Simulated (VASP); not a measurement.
These are revTPSS meta-GGA, VASP's PBE PAW potentials (set 64) (plane waves; VASP 6.6.1) values and carry that method's errors.

A VASP calculation is set up with these files.

File POSCAR:
```
LiH
1.0
  0.0000000000   1.9686072056   1.9686072056
  1.9686072056   0.0000000000   1.9686072056
  1.9686072056   1.9686072056   0.0000000000
Li H
1 1
direct
  0.0000000000   0.0000000000   0.0000000000
  0.5000000000   0.5000000000   0.5000000000
```

### KPOINTS
```
Automatic mesh
0
Gamma
10 10 10
0 0 0
```

**INCAR**
```
ENCUT = 520   ! plane-wave cut-off (eV)
LWAVE = F
LCHARG = F
IBRION = 2   ! conjugate gradients
ISIF = 3
PREC = Accurate
NELM = 100
EDIFFG = -0.01   ! ionic stop
METAGGA = RTPSS
NSW = 60   ! most ionic steps
SIGMA = 0.05   ! width (eV)
LASPH = T   ! aspherical one-centre terms
SYSTEM = LiH
ISMEAR = 0   ! Gaussian
EDIFF = 1E-6
LMIXTAU = T
ALGO = Normal   ! blocked Davidson
LREAL = F
```

POTCAR, in this order: Li_sv H (PBE.64 set). Program: vasp_std.

What VASP printed:

OSZICAR:
```
       N       E                     dE             d eps       ncg     rms          rms(c)
DAV:   1    -0.277321258373E+01   -0.27732E+01   -0.14462E+03   570   0.621E+02
DAV:   2    -0.865184813072E+01   -0.58786E+01   -0.58786E+01   942   0.873E+01
DAV:   3    -0.881183512905E+01   -0.15999E+00   -0.15999E+00   810   0.124E+01
DAV:   4    -0.881385133279E+01   -0.20162E-02   -0.20162E-02   816   0.129E+00
DAV:   5    -0.881386309505E+01   -0.11762E-04   -0.11762E-04   900   0.888E-02    0.202E+00
DAV:   6    -0.651557135336E+01    0.22983E+01   -0.48171E+00   564   0.208E+01    0.199E+00
DAV:   7    -0.632818087762E+01    0.18739E+00   -0.11193E-01   798   0.441E+00    0.208E+00
DAV:   8    -0.660775521664E+01   -0.27957E+00   -0.40135E-01   678   0.732E+00    0.106E+00
DAV:   9    -0.750864651932E+01   -0.90089E+00   -0.77149E-01   576   0.162E+01    0.747E-01
DAV:  10    -0.733606106460E+01    0.17259E+00   -0.48085E-01   846   0.585E+00    0.104E+00
DAV:  11    -0.726775281191E+01    0.68308E-01   -0.10887E-01   918   0.287E+00    0.894E-01
DAV:  12    -0.728713251795E+01   -0.19380E-01   -0.21274E-02   660   0.196E+00    0.687E-01
DAV:  13    -0.738606049710E+01   -0.98928E-01   -0.20694E-01   792   0.483E+00    0.138E+00
DAV:  14    -0.745086530984E+01   -0.64805E-01   -0.15461E-01   564   0.564E+00    0.192E+00
DAV:  15    -0.731499698167E+01    0.13587E+00   -0.61323E-01   564   0.132E+01    0.591E-01
DAV:  16    -0.746677725190E+01   -0.15178E+00   -0.39188E-01   570   0.672E+00    0.117E+00
DAV:  17    -0.738936454295E+01    0.77413E-01   -0.13933E-01   618   0.447E+00    0.649E-01
DAV:  18    -0.731623449235E+01    0.73130E-01   -0.24462E-01   582   0.546E+00    0.177E-01
DAV:  19    -0.731470550343E+01    0.15290E-02   -0.45038E-02   570   0.348E+00    0.796E-02
DAV:  20    -0.731673163141E+01   -0.20261E-02   -0.46831E-03   564   0.836E-01    0.217E-01
DAV:  21    -0.730888015216E+01    0.78515E-02   -0.90372E-03   600   0.130E+00    0.168E-01
DAV:  22    -0.731766324955E+01   -0.87831E-02   -0.14693E-02   588   0.183E+00    0.141E-01
DAV:  23    -0.731672158538E+01    0.94166E-03   -0.98639E-04   564   0.348E-01    0.777E-02
DAV:  24    -0.731769722807E+01   -0.97564E-03   -0.52654E-04   618   0.376E-01    0.635E-02
DAV:  25    -0.731833180639E+01   -0.63458E-03   -0.10907E-03   828   0.527E-01    0.291E-02
DAV:  26    -0.731846044290E+01   -0.12864E-03   -0.15061E-04   750   0.140E-01    0.375E-02
DAV:  27    -0.731841770660E+01    0.42736E-04   -0.37250E-05   564   0.714E-02    0.239E-02
DAV:  28    -0.731839689555E+01    0.20811E-04   -0.28848E-05   606   0.553E-02    0.191E-02
DAV:  29    -0.731841512705E+01   -0.18231E-04   -0.11763E-05   588   0.643E-02    0.137E-02
DAV:  30    -0.731842916975E+01   -0.14043E-04   -0.10963E-05   738   0.567E-02    0.108E-02
DAV:  31    -0.731843100302E+01   -0.18333E-05   -0.50451E-06   726   0.415E-02    0.594E-03
DAV:  32    -0.731843127355E+01   -0.27053E-06   -0.12672E-06   774   0.205E-02
   1 F= -.73184313E+01 E0= -.73184313E+01  d E =-.731843E+01
```

OUTCAR:
```
------------------------ aborting loop because EDIFF is reached ----------------------------------------
  FORCE on cell =-STRESS in cart. coord.  units (eV):
  Direction    XX          YY          ZZ          XY          YZ          ZX
  --------------------------------------------------------------------------------------
  Total       -0.0056740     -0.0056740     -0.0056740     -0.0000000     -0.0000000      0.0000000
  in kB       -0.5957945     -0.5957945     -0.5957945     -0.0000000     -0.0000000      0.0000000
  external PRESSURE =      -0.5957945 kB  Pullay stress =       0.0000000 kB
  volume of cell :       15.26
      direct lattice vectors                 reciprocal lattice vectors
     0.000000000  1.968607206  1.968607206    -0.253986676  0.253986676  0.253986676
     1.968607206  0.000000000  1.968607206     0.253986676 -0.253986676  0.253986676
     1.968607206  1.968607206  0.000000000     0.253986676  0.253986676 -0.253986676
  FREE ENERGIE OF THE ION-ELECTRON SYSTEM (eV)
  ---------------------------------------------------
  free  energy   TOTEN  =        -7.3184312736 eV

  energy  without entropy=       -7.3184312736  energy(sigma->0) =       -7.31843127

 reached required accuracy - stopping structural energy minimisation
```
(Selected blocks of OUTCAR.)

The compound is LiH in the rock salt structure. It was relaxed first, which changed the volume by -10 %. The start is the result of an earlier pass.
